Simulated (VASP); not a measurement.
Calculation: PBE GGA, VASP's PBE PAW potentials (set 64) (plane waves; VASP).

A VASP calculation is set up with these files.

**INCAR**
```
# general
SYSTEM = Al36H
PREC   = Normal
ENCUT  = 400
LREAL  = Auto   # projection in real space or not
LASPH  = .TRUE.   # aspherical one-centre terms
ISYM   = 0

# electronic loop
EDIFF  = 1E-5
NELM   = 100   # most electronic steps
NELMIN = 4
ALGO   = Fast

# smearing
ISMEAR = 1   # Methfessel-Paxton
SIGMA  = 0.1

# functional
GGA    = PE   # PBE

# ions
IBRION = 2   # conjugate gradients
NSW    = 60   # most ionic steps
ISIF   = 2   # forces and stress, cell fixed
EDIFFG = -0.03   # ionic stop

# output
LWAVE  = .FALSE.
LCHARG = .FALSE.
```

File POSCAR:
```
Al36H
1
    8.5611533239    -0.0000000000    -0.0000000000
    4.2805771602     7.4141765086     0.0000000000
    0.0000000000     0.0000000000    20.9409509635
Al H
36 1
Direct
  0.0000000000   0.0000000000   0.3330980000
  0.3333330000   0.0000000000   0.3330980000
  0.6666670000   0.0000000000   0.3330980000
  0.0000000000   0.3333330000   0.3330980000
  0.3333330000   0.3333330000   0.3330980000
  0.6666670000   0.3333330000   0.3330980000
  0.0000000000   0.6666670000   0.3330980000
  0.3333330000   0.6666670000   0.3330980000
  0.6666670000   0.6666670000   0.3330980000
  0.1111110000   0.1111110000   0.4443660000
  0.4444440000   0.1111110000   0.4443660000
  0.7777780000   0.1111110000   0.4443660000
  0.1111110000   0.4444440000   0.4443660000
  0.4444440000   0.4444440000   0.4443660000
  0.7777780000   0.4444440000   0.4443660000
  0.1111110000   0.7777780000   0.4443660000
  0.4444440000   0.7777780000   0.4443660000
  0.7777780000   0.7777780000   0.4443660000
 -0.1111110000   0.2222220000   0.5556340000
  0.2222220000   0.2222220000   0.5556340000
  0.5555560000   0.2222220000   0.5556340000
 -0.1111110000   0.5555560000   0.5556340000
  0.2222220000   0.5555560000   0.5556340000
  0.5555560000   0.5555560000   0.5556340000
 -0.1111110000   0.8888890000   0.5556340000
  0.2222220000   0.8888890000   0.5556340000
  0.5555560000   0.8888890000   0.5556340000
  0.0000000000   0.0000000000   0.6669020000
  0.3333330000   0.0000000000   0.6669020000
  0.6666670000   0.0000000000   0.6669020000
  0.0000000000   0.3333330000   0.6669020000
  0.3333330000   0.3333330000   0.6669020000
  0.6666670000   0.3333330000   0.6669020000
  0.0000000000   0.6666670000   0.6669020000
  0.3333330000   0.6666670000   0.6669020000
  0.6666670000   0.6666670000   0.6669020000
  0.5555560000   0.5555560000   0.7117460000
```

KPOINTS:
```
Automatic mesh
0
Monkhorst-Pack
3 3 1
0 0 0
```

POTCAR, in this order: Al H (PBE.64 set). Program: vasp_std.

Output

File OSZICAR:
```
...
RMM:  18    -0.130611379370E+03   -0.65943E-03   -0.90539E-05   669   0.214E-02    0.532E-03
RMM:  19    -0.130611723480E+03   -0.34411E-03   -0.53805E-05   518   0.142E-02    0.301E-03
RMM:  20    -0.130611782230E+03   -0.58750E-04   -0.10541E-05   471   0.902E-03    0.191E-03
RMM:  21    -0.130611795652E+03   -0.13422E-04   -0.32416E-06   420   0.627E-03    0.251E-03
RMM:  22    -0.130611798928E+03   -0.32759E-05   -0.14914E-06   354   0.491E-03
   1 F= -.13061180E+03 E0= -.13060834E+03  d E =-.130612E+03
       N       E                     dE             d eps       ncg     rms          rms(c)
DAV:   1    -0.130647616887E+03   -0.35821E-01   -0.43023E-01   828   0.194E+00    0.213E-01
RMM:   2    -0.130647838715E+03   -0.22183E-03   -0.24173E-02   772   0.493E-01    0.672E-02
RMM:   3    -0.130648044385E+03   -0.20567E-03   -0.45324E-03   866   0.201E-01    0.557E-02
RMM:   4    -0.130648074996E+03   -0.30612E-04   -0.12134E-03   972   0.101E-01    0.729E-02
RMM:   5    -0.130648069745E+03    0.52514E-05   -0.18774E-04   851   0.412E-02    0.735E-02
RMM:   6    -0.130648072524E+03   -0.27794E-05   -0.17212E-05   464   0.160E-02
   2 F= -.13064807E+03 E0= -.13064479E+03  d E =-.362736E-01
       N       E                     dE             d eps       ncg     rms          rms(c)
DAV:   1    -0.130664561045E+03   -0.16491E-01   -0.14286E+00   802   0.353E+00    0.450E-01
RMM:   2    -0.130664151801E+03    0.40924E-03   -0.76296E-02   769   0.891E-01    0.133E-01
RMM:   3    -0.130664468461E+03   -0.31666E-03   -0.13144E-02   844   0.362E-01    0.787E-02
RMM:   4    -0.130664807528E+03   -0.33907E-03   -0.38668E-03   962   0.185E-01    0.111E-01
RMM:   5    -0.130664739603E+03    0.67925E-04   -0.65090E-04   958   0.763E-02    0.119E-01
RMM:   6    -0.130664747933E+03   -0.83301E-05   -0.91355E-05   706   0.294E-02
   3 F= -.13066475E+03 E0= -.13066180E+03  d E =-.529490E-01
       N       E                     dE             d eps       ncg     rms          rms(c)
DAV:   1    -0.130666489223E+03   -0.17496E-02   -0.83705E-02   836   0.857E-01    0.877E-02
RMM:   2    -0.130666558244E+03   -0.69021E-04   -0.39999E-03   763   0.210E-01    0.307E-02
RMM:   3    -0.130666615892E+03   -0.57647E-04   -0.80918E-04   856   0.888E-02    0.239E-02
RMM:   4    -0.130666591224E+03    0.24668E-04   -0.21084E-04   864   0.444E-02    0.249E-02
RMM:   5    -0.130666591739E+03   -0.51501E-06   -0.26237E-05   487   0.192E-02
   4 F= -.13066659E+03 E0= -.13066355E+03  d E =-.547928E-01
       N       E                     dE             d eps       ncg     rms          rms(c)
DAV:   1    -0.130674518897E+03   -0.79277E-02   -0.10783E-01   786   0.103E+00    0.843E-02
RMM:   2    -0.130674621871E+03   -0.10297E-03   -0.21501E-03   779   0.156E-01    0.443E-02
RMM:   3    -0.130674666135E+03   -0.44264E-04   -0.70202E-04   900   0.807E-02    0.345E-02
RMM:   4    -0.130674610909E+03    0.55226E-04   -0.15423E-04   773   0.369E-02    0.233E-02
RMM:   5    -0.130674613197E+03   -0.22874E-05   -0.27617E-05   499   0.187E-02
   5 F= -.13067461E+03 E0= -.13067169E+03  d E =-.802146E-02
       N       E                     dE             d eps       ncg     rms          rms(c)
DAV:   1    -0.130691897091E+03   -0.17286E-01   -0.96202E-01   736   0.307E+00    0.256E-01
RMM:   2    -0.130692835800E+03   -0.93871E-03   -0.19221E-02   776   0.470E-01    0.133E-01
RMM:   3    -0.130693243240E+03   -0.40744E-03   -0.63677E-03   909   0.245E-01    0.105E-01
RMM:   4    -0.130692729061E+03    0.51418E-03   -0.14543E-03   892   0.112E-01    0.766E-02
RMM:   5    -0.130692751265E+03   -0.22204E-04   -0.29774E-04   928   0.527E-02    0.456E-02
RMM:   6    -0.130692755638E+03   -0.43722E-05   -0.48776E-05   596   0.233E-02
   6 F= -.13069276E+03 E0= -.13069024E+03  d E =-.261639E-01
       N       E                     dE             d eps       ncg     rms          rms(c)
DAV:   1    -0.130691042206E+03    0.17091E-02   -0.37937E+00   732   0.610E+00    0.501E-01
RMM:   2    -0.130695100381E+03   -0.40582E-02   -0.75893E-02   776   0.937E-01    0.258E-01
RMM:   3    -0.130696468036E+03   -0.13677E-02   -0.23367E-02   909   0.478E-01    0.203E-01
RMM:   4    -0.130694546214E+03    0.19218E-02   -0.56571E-03   896   0.220E-01    0.149E-01
RMM:   5    -0.130694620997E+03   -0.74783E-04   -0.11280E-03   982   0.104E-01    0.856E-02
RMM:   6    -0.130694628766E+03   -0.77682E-05   -0.18878E-04   802   0.441E-02    0.224E-02
RMM:   7    -0.130694635236E+03   -0.64708E-05   -0.77507E-05   695   0.252E-02
   7 F= -.13069464E+03 E0= -.13069296E+03  d E =-.280435E-01
       N       E                     dE             d eps       ncg     rms          rms(c)
DAV:   1    -0.130699098409E+03   -0.44696E-02   -0.83098E-01   734   0.285E+00    0.239E-01
RMM:   2    -0.130700071074E+03   -0.97267E-03   -0.16690E-02   776   0.431E-01    0.123E-01
RMM:   3    -0.130700358423E+03   -0.28735E-03   -0.52221E-03   905   0.221E-01    0.936E-02
RMM:   4    -0.130699926897E+03    0.43153E-03   -0.11434E-03   878   0.101E-01    0.635E-02
RMM:   5    -0.130699941832E+03   -0.14935E-04   -0.25611E-04   918   0.487E-02    0.382E-02
RMM:   6    -0.130699941895E+03   -0.63005E-07   -0.35937E-05   554   0.209E-02
   8 F= -.13069994E+03 E0= -.13069789E+03  d E =-.333502E-01
       N       E                     dE             d eps       ncg     rms          rms(c)
DAV:   1    -0.130708057064E+03   -0.81152E-02   -0.22054E-01   770   0.153E+00    0.135E-01
RMM:   2    -0.130708441403E+03   -0.38434E-03   -0.84363E-03   778   0.307E-01    0.597E-02
RMM:   3    -0.130708729848E+03   -0.28845E-03   -0.25600E-03   891   0.153E-01    0.547E-02
RMM:   4    -0.130708601137E+03    0.12871E-03   -0.52239E-04   937   0.668E-02    0.534E-02
RMM:   5    -0.130708596052E+03    0.50852E-05   -0.67969E-05   660   0.262E-02
   9 F= -.13070860E+03 E0= -.13070664E+03  d E =-.865416E-02
       N       E                     dE             d eps       ncg     rms          rms(c)
DAV:   1    -0.130712402549E+03   -0.38014E-02   -0.57147E-01   740   0.247E+00    0.224E-01
RMM:   2    -0.130713320304E+03   -0.91776E-03   -0.21282E-02   777   0.489E-01    0.989E-02
RMM:   3    -0.130714055354E+03   -0.73505E-03   -0.64215E-03   889   0.246E-01    0.898E-02
RMM:   4    -0.130713697429E+03    0.35793E-03   -0.14146E-03   967   0.110E-01    0.885E-02
RMM:   5    -0.130713689829E+03    0.75999E-05   -0.20515E-04   853   0.426E-02    0.751E-02
RMM:   6    -0.130713680365E+03    0.94645E-05   -0.80659E-05   615   0.247E-02
  10 F= -.13071368E+03 E0= -.13071187E+03  d E =-.137385E-01
       N       E                     dE             d eps       ncg     rms          rms(c)
DAV:   1    -0.130716371798E+03   -0.26820E-02   -0.55256E-02   820   0.749E-01    0.791E-02
RMM:   2    -0.130716423619E+03   -0.51820E-04   -0.20849E-03   788   0.155E-01    0.316E-02
RMM:   3    -0.130716468076E+03   -0.44457E-04   -0.51936E-04   897   0.728E-02    0.283E-02
RMM:   4    -0.130716420273E+03    0.47803E-04   -0.13514E-04   781   0.351E-02    0.263E-02
RMM:   5    -0.130716421953E+03   -0.16797E-05   -0.20346E-05   467   0.167E-02
  11 F= -.13071642E+03 E0= -.13071461E+03  d E =-.274159E-02
       N       E                     dE             d eps       ncg     rms          rms(c)
DAV:   1    -0.130717297809E+03   -0.87754E-03   -0.47543E-02   768   0.694E-01    0.763E-02
RMM:   2    -0.130717343142E+03   -0.45333E-04   -0.18359E-03   788   0.144E-01    0.284E-02
RMM:   3    -0.130717377142E+03   -0.34001E-04   -0.44630E-04   872   0.685E-02    0.258E-02
RMM:   4    -0.130717333948E+03    0.43194E-04   -0.13372E-04   772   0.355E-02    0.252E-02
RMM:   5    -0.130717335146E+03   -0.11980E-05   -0.18620E-05   465   0.166E-02
  12 F= -.13071734E+03 E0= -.13071552E+03  d E =-.365478E-02
```

### OUTCAR
```
------------------------ aborting loop because EDIFF is reached ----------------------------------------
  FORCE on cell =-STRESS in cart. coord.  units (eV):
  Direction    XX          YY          ZZ          XY          YZ          ZX
  --------------------------------------------------------------------------------------
  Total       -7.1961383     -7.1965347      0.3843234      0.0003565      0.0000264      0.0000114
  in kB       -8.6739815     -8.6744592      0.4632504      0.0004297      0.0000319      0.0000137
  external PRESSURE =      -5.6283967 kB  Pullay stress =       0.0000000 kB
  volume of cell :     1329.20
      direct lattice vectors                 reciprocal lattice vectors
     8.561153324  0.000000000  0.000000000     0.116806692 -0.067438381  0.000000000
     4.280577160  7.414176509  0.000000000     0.000000000  0.134876746  0.000000000
     0.000000000  0.000000000 20.940950964     0.000000000  0.000000000  0.047753323
 POSITION                                       TOTAL-FORCE (eV/Angst)
 -----------------------------------------------------------------------------------
      0.00028      0.00016      7.01678         0.002111      0.001216     -0.006900
      7.13429      7.40444      7.01195         0.000001      0.002880      0.001829
      5.70715      0.00016      7.01677        -0.002109      0.001218     -0.006897
      9.97958      2.47626      7.01195         0.002496     -0.001436      0.001837
      4.28901      2.47626      7.01195        -0.002494     -0.001436      0.001835
      7.13429      2.48002      6.94133        -0.000006      0.010669     -0.000895
      2.85372      4.94246      7.01678        -0.000000     -0.002440     -0.006899
      5.71491      4.93847      6.94133         0.009238     -0.005336     -0.000887
      8.55368      4.93847      6.94133        -0.009237     -0.005336     -0.000895
      1.42840      0.82468      9.33610        -0.012871     -0.007405     -0.004872
      4.27903      0.82469      9.33610         0.012873     -0.007437     -0.004873
      7.13429      0.83731      9.32616        -0.000001      0.003047     -0.023044
      2.85372      3.29341      9.33610         0.000004      0.014861     -0.004891
      5.72677      3.30635      9.30009        -0.008482     -0.004884     -0.009133
      8.54182      3.30635      9.30009         0.008477     -0.004896     -0.009130
      4.29228      5.75983      9.32616         0.002632     -0.001539     -0.023060
      7.13429      5.74425      9.30009         0.000016      0.009773     -0.009138
      9.97631      5.75983      9.32616        -0.002642     -0.001514     -0.023066
      8.54838      1.65271     11.58110         0.003222      0.005426      0.020711
      2.85372      1.64760     11.58452         0.000001     -0.000011      0.016752
      5.72022      1.65271     11.58110        -0.003229      0.005420      0.020717
      9.97720      4.12750     11.58110        -0.003098     -0.005507      0.020728
      4.29139      4.12750     11.58110         0.003100     -0.005504      0.020723
      7.13430      4.11899     11.69432        -0.000001     -0.000004      0.022624
     11.41487      6.59038     11.62174         0.000002      0.000015     -0.019976
      5.70548      6.57676     11.58110         0.006309      0.000080      0.020742
      8.56312      6.57676     11.58110        -0.006308      0.000085      0.020725
      0.00852      0.00492     13.92475        -0.005570     -0.003237     -0.010506
      7.13430      7.40130     13.90062        -0.000006      0.002307      0.004936
      5.69892      0.00492     13.92475         0.005582     -0.003223     -0.010503
      9.97686      2.47783     13.90062         0.002009     -0.001156      0.004942
      4.29173      2.47783     13.90062        -0.002009     -0.001163      0.004934
      7.13430      2.47664     14.02903        -0.000007     -0.000595      0.001479
      2.85372      4.93295     13.92475         0.000005      0.006449     -0.010497
      5.71198      4.94016     14.02903        -0.000514      0.000309      0.001482
      8.55661      4.94016     14.02903         0.000511      0.000300      0.001487
      7.13429      4.11898     15.09414        -0.000005      0.000000     -0.002421
 -----------------------------------------------------------------------------------
    total drift:                               -0.000006     -0.000007     -0.002405
  FREE ENERGIE OF THE ION-ELECTRON SYSTEM (eV)
  ---------------------------------------------------
  free  energy   TOTEN  =      -130.7173351462 eV

  energy  without entropy=     -130.7118795447  energy(sigma->0) =     -130.71551661

 reached required accuracy - stopping structural energy minimisation
```
(Selected blocks of OUTCAR.)

CONTCAR:
```
Al36H
   1.00000000000000
     8.5611533238999993    0.0000000000000000    0.0000000000000000
     4.2805771602000000    7.4141765085999998    0.0000000000000000
     0.0000000000000000    0.0000000000000000   20.9409509635000006
  Al              H
    36     1
Direct
     0.0000217957312296    0.0000217076305749    0.3350743720326689
     0.3339897389889263    0.9986868740775197    0.3348438460698969
     0.6666227052702847    0.0000218525530016    0.3350743119666592
     0.9986869544915213    0.3339896488560369    0.3348437886721402
     0.3339897980418344    0.3339896112691582    0.3348437474322999
     0.6660849299042441    0.3344967744578921    0.3314717050015600
     0.0000218146069585    0.6666228603554440    0.3350743584098510
     0.3344968342061134    0.6660848369949542    0.3314716261656989
     0.6660847879040914    0.6660848304894851    0.3314716648706384
     0.1112311197839780    0.1112304961074776    0.4458299026867859
     0.4442042082092042    0.1112310348708181    0.4458298993206580
     0.7768663634860438    0.1129332699951999    0.4453551866887464
     0.1112308662112975    0.4442042393924706    0.4458300208750642
     0.4459500837337146    0.4459498776366477    0.4441101460566660
     0.7747660428295903    0.4459503180646313    0.4441101732363138
     0.1129332586522415    0.7768664976780945    0.4453552822910882
     0.4459501265870790    0.7747661475814831    0.4441102266697970
     0.7768667973803578    0.7768665895106438    0.4453552973118794
     0.8870516634901811    0.2229119186927443    0.5530361628082666
     0.2222223808011387    0.2222224084123255    0.5531992034939238
     0.5567037692686693    0.2229117506203182    0.5530361631792932
     0.8870516900268131    0.5567039584747583    0.5530361340743408
     0.2229115155986299    0.5567036141561970    0.5530361234647881
     0.5555556608678701    0.5555556641730156    0.5584425393267388
     0.8888891559805120    0.8888889179247378    0.5549765385536406
     0.2229120017095856    0.8870515928831622    0.5530360522514697
     0.5567039734679705    0.8870514656638755    0.5530361701972215
     0.0006631821534157    0.0006638258449805    0.6649530850033426
     0.3342017847657778    0.9982637053750462    0.6638007372299105
     0.6653399901045028    0.0006636807344600    0.6649531234349604
     0.9982634957765909    0.3342018438421344    0.6638006266292409
     0.3342016869782731    0.3342019536976291    0.6638006682784449
     0.6663128198247101    0.3340416567412731    0.6699329043888206
     0.0006633609357673    0.6653399611520691    0.6649531408142929
     0.3340414898691579    0.6663127922794356    0.6699328538693042
     0.6663127455642959    0.6663126725578192    0.6699327757763978
     0.5555554067974301    0.5555551492524882    0.7207954414671871
```

The cell holds a wide vacuum, so values per volume refer to the whole cell.

The cell is a thin slab with vacuum, built from Al (fcc): H adatom in an hcp hollow site of the close-packed face, above an Al atom of the second layer.
